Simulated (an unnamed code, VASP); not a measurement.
# GeS (GeS monolayer): VASP beside the unnamed code, part 2 of 2

Aim: how closely do two programs agree when they are given the same cell, functional and k mesh?

VASP 6.6.1 and the unnamed code.

So far: Set-up; the unnamed code: band structure, PBE with D3(BJ), spin-orbit coupling.

## 3. VASP: band structure, PBE with D3(BJ), spin-orbit coupling

Level of this step: PBE with D3(BJ), spin-orbit coupling; plane waves and PAW (Ge, S) (VASP).

The same cell, functional, mesh and smearing now go to VASP, with its own data sets and cutoff.

Lines of VASP's logs that name or quote its potential files are left out.

Input file INCAR:

```
SYSTEM = GeS
PREC = Normal
ENCUT = 350
EDIFF = 1E-06
NELM = 120
ISMEAR = 0
SIGMA = 0.03
LREAL = .FALSE.
ALGO = Fast
GGA = PE
IVDW = 12
LNONCOLLINEAR = .TRUE.
MAGMOM = 0 0 0 0 0 0 0 0 0 0 0 0
NBANDS = 32
GGA_COMPAT = .FALSE.
LASPH = .TRUE.
LSORBIT = .TRUE.
LWAVE = .FALSE.
LCHARG = .FALSE.
KPAR = 4
IDIPOL = 3
LDIPOL = .TRUE.
DIPOL = 0.5 0.5 0.5
```

Input file POSCAR:

```
GeS
1.0
    4.2368663771      0.0000000000      0.0000000000
    0.0000000000      3.7167684553      0.0000000000
    0.0000000000      0.0000000000     22.0000000000
Ge S
2 2
Direct
    0.1144673037      0.0000000000      0.5578900923
    0.6144673037      0.5000000000      0.4421099077
    0.5055326963      0.5000000000      0.5497617411
    0.0055326963      0.0000000000      0.4502382589
```

Input file KPOINTS:

```
Automatic mesh
0
Gamma
7 8 1
0 0 0
```

Input file KPOINTS_OPT:

```
Line mode
14
Line-mode
Reciprocal
  0.00000000   0.00000000   0.00000000 GAMMA
 -0.50000000   0.00000000   0.00000000 X

 -0.50000000   0.00000000   0.00000000 X
 -0.50000000  -0.50000000   0.00000000 S

 -0.50000000  -0.50000000   0.00000000 S
  0.00000000  -0.50000000   0.00000000 Y

  0.00000000  -0.50000000   0.00000000 Y
  0.00000000   0.00000000   0.00000000 GAMMA

  0.00000000   0.00000000   0.00000000 GAMMA
 -0.50000000  -0.50000000   0.00000000 S
```

Potentials, in the order of the species: Ge and S (PBE family, release 64).

Started as:

```
$ mpirun -np 4 vasp_ncl
```

Numbers of over 12 decimals in the logs are rounded to 6 here.

The program printed:

```text
[banner, memory and clock lines left out]
running    4 mpi-ranks, on    1 nodes
 distrk:  each k-point on    1 cores,    4 groups
 distr:  one band on    1 cores,    1 groups

 POSCAR found type information on POSCAR GeS
 POSCAR found :  2 types and       4 ions
 LDA part: xc-table for (Slater+PW92), standard interpolation
 POSCAR, INCAR and KPOINTS ok, starting setup
 FFT: planning ... GRIDC
 FFT: planning ... GRID_SOFT
 FFT: planning ... GRID
 WAVECAR not read
 entering main loop
       N       E                     dE             d eps       ncg     rms          rms(c)
DAV:   1     0.130776358817E+03    0.13078E+03   -0.49184E+03  2240   0.637E+02
DAV:   2     0.497622558939E+01   -0.12580E+03   -0.11986E+03  3464   0.148E+02
DAV:   3    -0.176496415684E+02   -0.22626E+02   -0.22266E+02  2808   0.682E+01
DAV:   4    -0.186567203552E+02   -0.10071E+01   -0.99844E+00  2944   0.175E+01
DAV:   5    -0.186835757131E+02   -0.26855E-01   -0.26821E-01  2944   0.273E+00    0.876E+00
RMM:   6    -0.181968633948E+02    0.48671E+00   -0.80615E-01  2305   0.383E+00    0.571E+00
RMM:   7    -0.181855457967E+02    0.11318E-01   -0.37565E-01  2509   0.281E+00    0.142E+00
RMM:   8    -0.181631221970E+02    0.22424E-01   -0.49968E-02  2548   0.124E+00    0.390E-01
RMM:   9    -0.181627599938E+02    0.36220E-03   -0.56710E-03  2882   0.507E-01    0.187E-01
RMM:  10    -0.181615542691E+02    0.12057E-02   -0.20243E-03  2876   0.249E-01    0.110E-01
RMM:  11    -0.181605354121E+02    0.10189E-02   -0.16113E-03  2846   0.184E-01    0.613E-02
RMM:  12    -0.181608575776E+02   -0.32217E-03   -0.79144E-04  2865   0.120E-01    0.235E-02
RMM:  13    -0.181613849769E+02   -0.52740E-03   -0.42635E-04  2736   0.850E-02    0.273E-02
RMM:  14    -0.181617597664E+02   -0.37479E-03   -0.11097E-04  2835   0.471E-02    0.949E-03
RMM:  15    -0.181620353011E+02   -0.27553E-03   -0.34169E-05  2847   0.286E-02    0.948E-03
RMM:  16    -0.181621899621E+02   -0.15466E-03   -0.14601E-05  2882   0.202E-02    0.548E-03
RMM:  17    -0.181622888267E+02   -0.98865E-04   -0.66453E-06  2703   0.113E-02    0.187E-03
RMM:  18    -0.181623208301E+02   -0.32003E-04   -0.25597E-06  2486   0.632E-03    0.262E-03
RMM:  19    -0.181623413648E+02   -0.20535E-04   -0.11254E-06  2450   0.422E-03    0.729E-04
RMM:  20    -0.181623458056E+02   -0.44409E-05   -0.39778E-07  2131   0.259E-03    0.263E-04
RMM:  21    -0.181623486835E+02   -0.28778E-05   -0.17544E-07  2001   0.168E-03    0.218E-04
RMM:  22    -0.181623497077E+02   -0.10242E-05   -0.78860E-08  1616   0.123E-03    0.789E-05
RMM:  23    -0.181623501635E+02   -0.45585E-06   -0.27571E-08  1289   0.984E-04
   1 F= -.19044960E+02 E0= -.19044960E+02  d E =-.289633E-13  mag=     0.0000     0.0000    -0.0000
 Start KPOINTS_OPT (optional k-point list driver)
k-point batch [1-35\70]
       N       E                     dE             ncg
DAV:   1    -0.819507080299E+03   -0.13268E+05     2240
DAV:   2    -0.501468810772E+04   -0.41952E+04     3376
DAV:   3    -0.573498613346E+04   -0.72030E+03     2840
DAV:   4    -0.576569328376E+04   -0.30707E+02     2944
DAV:   5    -0.576654203812E+04   -0.84875E+00     2936
DAV:   6    -0.576657419013E+04   -0.32152E-01     3008
DAV:   7    -0.576657567003E+04   -0.14799E-02     2992
DAV:   8    -0.576657576022E+04   -0.90189E-04     2896
DAV:   9    -0.576657576591E+04   -0.56939E-05     2480
DAV:  10    -0.576657576628E+04   -0.36178E-06     1784
k-point batch [36-70\70]
       N       E                     dE             ncg
DAV:   1    -0.741442879578E+03   -0.10927E+05     2240
DAV:   2    -0.493907957149E+04   -0.41976E+04     3376
DAV:   3    -0.570059699712E+04   -0.76152E+03     2776
DAV:   4    -0.573386858218E+04   -0.33272E+02     2936
DAV:   5    -0.573472634892E+04   -0.85777E+00     2872
DAV:   6    -0.573475501215E+04   -0.28663E-01     3024
DAV:   7    -0.573475627644E+04   -0.12643E-02     2928
DAV:   8    -0.573475634982E+04   -0.73373E-04     2776
DAV:   9    -0.573475635418E+04   -0.43653E-05     2272
DAV:  10    -0.573475635447E+04   -0.29168E-06     1784
```

Parts of OUTCAR (step 3):

```text
ion  position               nearest neighbor table
   1  0.114  0.000  0.558-   4 2.41   3 2.50   3 2.50
   2  0.614  0.500  0.442-   3 2.41   4 2.50   4 2.50
   3  0.506  0.500  0.550-   2 2.41   1 2.50   1 2.50
   4  0.006  0.000  0.450-   1 2.41   2 2.50   2 2.50

  LATTYP: Found a simple orthorhombic cell.
 ALAT       =     3.7167684553
 B/A-ratio  =     1.1399328282
 C/A-ratio  =     5.9191204038

 Subroutine GETGRP returns: Found  4 space group operations
 (whereof  2 operations were pure point group operations)

The static configuration has the point symmetry C_1h.
 The point group associated with its full space group is C_2v.

 Found     35 irreducible k-points:

   k-points           NKPTS =     35   k-points in BZ     NKDIM =     35   number of bands    NBANDS=     32

   dimension x,y,z NGX =    20 NGY =   18 NGZ =  108
   dimension x,y,z NGXF=    40 NGYF=   36 NGZF=  216

   ENCUT  =  350.0 eV  25.72 Ry    5.07 a.u.   6.46  5.67 33.56*2*pi/ulx,y,z

   NELECT =      20.0000    total number of electrons

 k-points in reciprocal lattice and weights: Automatic mesh
   0.00000000  0.00000000  0.00000000       0.018
   0.14285714  0.00000000  0.00000000       0.018
  -0.14285714  0.00000000  0.00000000       0.018
   0.28571429  0.00000000  0.00000000       0.018
  -0.28571429  0.00000000  0.00000000       0.018
   0.42857143  0.00000000  0.00000000       0.018
  -0.42857143  0.00000000  0.00000000       0.018
   0.00000000  0.12500000  0.00000000       0.036
   0.14285714  0.12500000  0.00000000       0.036
[...]
0.42857143  0.50000000  0.00000000       0.018
  -0.42857143  0.50000000  0.00000000       0.018

 dipolmoment           0.000000      0.000000     -0.000000 electrons x Angstroem

 average (electrostatic) potential at core
       1 -39.1581       2 -39.1581       3 -94.0116       4 -94.0116

 E-fermi :  -2.6079

 k-point     1 :       0.0000    0.0000    0.0000
  band No.  band energies     occupation
    ...
     16      -4.4846      1.00000
     17      -4.4000      1.00000
     18      -4.4000      1.00000
     19      -2.8780      1.00000
     20      -2.8780      1.00000
     21      -1.0389      0.00000
     22      -1.0389      0.00000
     23       0.2185      0.00000
     24       0.2185      0.00000
     25       0.9310      0.00000
    ...

 k-point     2 :       0.1429    0.0000    0.0000
  band No.  band energies     occupation
    ...
     16      -4.4092      1.00000
     17      -3.9385      1.00000
     18      -3.9385      1.00000
     19      -3.1186      1.00000
     20      -3.1186      1.00000
     21      -0.8576      0.00000
     22      -0.8576      0.00000
     23       0.3829      0.00000
     24       0.3829      0.00000
     25       0.4528      0.00000
    ...

 k-point     3 :      -0.1429    0.0000    0.0000
  band No.  band energies     occupation
    ...
     16      -4.4092      1.00000
     17      -3.9385      1.00000
     18      -3.9385      1.00000
     19      -3.1186      1.00000
     20      -3.1186      1.00000
     21      -0.8576      0.00000
     22      -0.8576      0.00000
     23       0.3829      0.00000
     24       0.3829      0.00000
     25       0.4528      0.00000
    ...

 Edisp (eV)   -0.88261

  Total       0.01849     0.00367    -0.03462     0.00000     0.00000     0.00000
  in kB       0.08550     0.01698    -0.16008     0.00000     0.00000     0.00000
  external pressure =       -0.02 kB  Pullay stress =        0.00 kB

  energy-cutoff  :      350.00
  volume of cell :      346.44
      direct lattice vectors                 reciprocal lattice vectors
     4.236866377  0.000000000  0.000000000     0.236023493  0.000000000  0.000000000
     0.000000000  3.716768455  0.000000000     0.000000000  0.269050927  0.000000000
     0.000000000  0.000000000 22.000000000     0.000000000  0.000000000  0.045454545

 POSITION                                       TOTAL-FORCE (eV/Angst)
 -----------------------------------------------------------------------------------
      0.48498      0.00000     12.27358         0.002811      0.000000     -0.006207
      2.60342      1.85838      9.72642         0.002811      0.000000      0.006207
      2.14187      1.85838     12.09476        -0.002811      0.000000     -0.001790
      0.02344      0.00000      9.90524        -0.002811      0.000000      0.001790
 -----------------------------------------------------------------------------------
    total drift:                                0.001881     -0.000000      0.000000

  FREE ENERGIE OF THE ION-ELECTRON SYSTEM (eV)
  ---------------------------------------------------
  free  energy   TOTEN  =       -19.0449599141 eV

  energy  without entropy=      -19.0449599141  energy(sigma->0) =      -19.04495991

 vacuum level on the upper side and lower side of the slab         2.024         2.024

 Spin-Orbit-Coupling matrix elements
 Ion:    1  E_soc:     -0.0084983
 Ion:    2  E_soc:     -0.0084983
 Ion:    3  E_soc:     -0.0020321
 Ion:    4  E_soc:     -0.0020321

[... 3 further parts left out ...]
```

The data set Ge keeps the semicore shell frozen, which is cheaper and a little less accurate.

## 4. Comparison

Known differences besides the potentials themselves: spin-orbit coupling enters by fully relativistic files in the unnamed code and inside the spheres in VASP; the data sets hold 40 valence electrons in the unnamed code (fully relativistic PAW (standard-fr) files) and 20 in VASP; the cutoff is 420 eV in the unnamed code and 350 eV in VASP (PREC = Normal). Total energies have different zeros and are not compared.

Compared:

| quantity | unnamed code | VASP | difference |
| --- | --- | --- | --- |
| gap over the path points (eV) | 1.517 | 1.516 | +0.001 |

Levels at points of the path, from each program's valence-band top (eV; 8 filled, then empty):

| k (reciprocal lattice) | unnamed code | VASP |
| --- | --- | --- |
| 0.000 0.000 0.000 | -3.17 -3.17 -1.80 -1.80 -1.71 -1.71 -0.20 -0.20 1.64 1.64 2.91 2.91 3.62 3.62 | -3.19 -3.19 -1.81 -1.81 -1.72 -1.72 -0.20 -0.20 1.64 1.64 2.90 2.90 3.61 3.61 |
| -0.077 0.000 0.000 | -3.14 -3.14 -1.74 -1.74 -1.60 -1.60 -0.27 -0.27 1.70 1.70 2.96 2.96 3.47 3.47 | -3.16 -3.16 -1.75 -1.75 -1.61 -1.61 -0.28 -0.28 1.69 1.69 2.95 2.95 3.46 3.46 |
| -0.154 0.000 0.000 | -3.04 -3.04 -1.72 -1.72 -1.19 -1.19 -0.47 -0.47 1.85 1.85 3.07 3.07 3.10 3.10 | -3.06 -3.06 -1.73 -1.73 -1.19 -1.19 -0.48 -0.48 1.85 1.85 3.06 3.06 3.08 3.08 |
| -0.269 0.000 0.000 | -2.58 -2.58 -1.73 -1.73 -0.88 -0.88 -0.42 -0.42 2.20 2.20 2.32 2.32 3.21 3.21 | -2.60 -2.60 -1.74 -1.74 -0.88 -0.88 -0.42 -0.42 2.19 2.19 2.31 2.31 3.20 3.20 |
| -0.346 0.000 0.000 | -2.32 -2.32 -1.79 -1.79 -1.00 -1.00 -0.05 -0.05 1.87 1.87 2.54 2.54 3.08 3.08 | -2.34 -2.34 -1.81 -1.81 -1.00 -1.00 -0.05 -0.05 1.86 1.86 2.53 2.53 3.08 3.08 |
| -0.385 0.000 0.000 | -2.31 -2.31 -1.85 -1.85 -0.95 -0.95 0.00 0.00 1.80 1.80 2.62 2.62 3.04 3.04 | -2.33 -2.33 -1.86 -1.86 -0.95 -0.95 0.00 0.00 1.79 1.79 2.61 2.61 3.03 3.03 |
| -0.423 0.000 0.000 | -2.34 -2.34 -1.92 -1.92 -0.81 -0.81 -0.06 -0.06 1.84 1.84 2.54 2.54 3.10 3.10 | -2.36 -2.36 -1.94 -1.94 -0.81 -0.81 -0.06 -0.06 1.83 1.83 2.53 2.53 3.10 3.10 |
| -0.500 0.000 0.000 | -2.11 -2.11 -2.11 -2.11 -0.41 -0.41 -0.41 -0.41 2.16 2.16 2.16 2.16 3.26 3.26 | -2.13 -2.13 -2.13 -2.13 -0.41 -0.41 -0.41 -0.41 2.15 2.15 2.15 2.15 3.26 3.26 |
| -0.500 -0.077 0.000 | -2.44 -2.44 -2.41 -2.41 -0.33 -0.33 -0.32 -0.32 2.17 2.17 2.22 2.22 3.31 3.31 | -2.46 -2.46 -2.43 -2.43 -0.33 -0.33 -0.32 -0.32 2.16 2.16 2.21 2.21 3.31 3.31 |
| -0.500 -0.192 0.000 | -2.58 -2.58 -2.54 -2.54 -0.81 -0.81 -0.78 -0.78 2.81 2.81 2.89 2.89 3.74 3.74 | -2.59 -2.59 -2.55 -2.55 -0.81 -0.81 -0.78 -0.78 2.81 2.81 2.88 2.88 3.73 3.73 |

At this near-relaxed geometry the largest component of a force difference is 52 meV/Å. Among the levels compared at these points, filled levels agree within 23 meV and empty ones within 16 meV.

## 5. Other set-ups

Further runs change the set-up of one program: the unnamed code's method, potentials or start, or VASP's data sets, cutoff or form of LDA. The table gives the unnamed code less VASP for each quantity, since a change that brings one quantity closer may part another.

| run | r.m.s. force difference (meV/Å) | gap over the path points (eV) |
| --- | --- | --- |
| as above | 37 | 1.0e-3 |
| unnamed code's larger PAW set (cutoff 580 eV) | 37 | 0.0025 |
| norm-conserving potentials (cutoff 1061 eV) | 28 | -0.0027 |

Wall times of the further runs, in the table's order: the unnamed code 4.5 min and the unnamed code 6.8 min, on 4 threads of Arm Neoverse N1, shared host.

## 6. What came out

| Property | Result |
| --- | --- |
| r.m.s. force difference (band structure, PBE with D3(BJ), spin-orbit coupling) | 37 meV/Å |

What this shows: The r.m.s. force difference is 37 meV/Å (band structure, PBE with D3(BJ), spin-orbit coupling), beyond the 12 meV/Å picked in this series as the mark of a large difference. Band structure, PBE with D3(BJ), spin-orbit coupling, the unnamed code's larger PAW set (cutoff 580 eV): the difference in gap over the path points goes from 1.0e-3 to 0.0025 eV. Band structure, PBE with D3(BJ), spin-orbit coupling, norm-conserving potentials (cutoff 1061 eV): the difference in gap over the path points goes from 1.0e-3 to -0.0027 eV. 6 further runs of this series are not shown here. How closely two codes agree says nothing of how well the functional describes the real material.

[Lines on the potential files, build, host, timing and source positions are cut from VASP's logs without a mark.]

[Logs are printed without paths, hosts, clocks, repeated set-up lines and the standing remarks that a program may print on its own settings, such as how far it seeks lower states.]

[Hosts, paths, dates, database ids (printed as entryN), source tags and the programs' standing remarks are cut or masked in the printed files.]
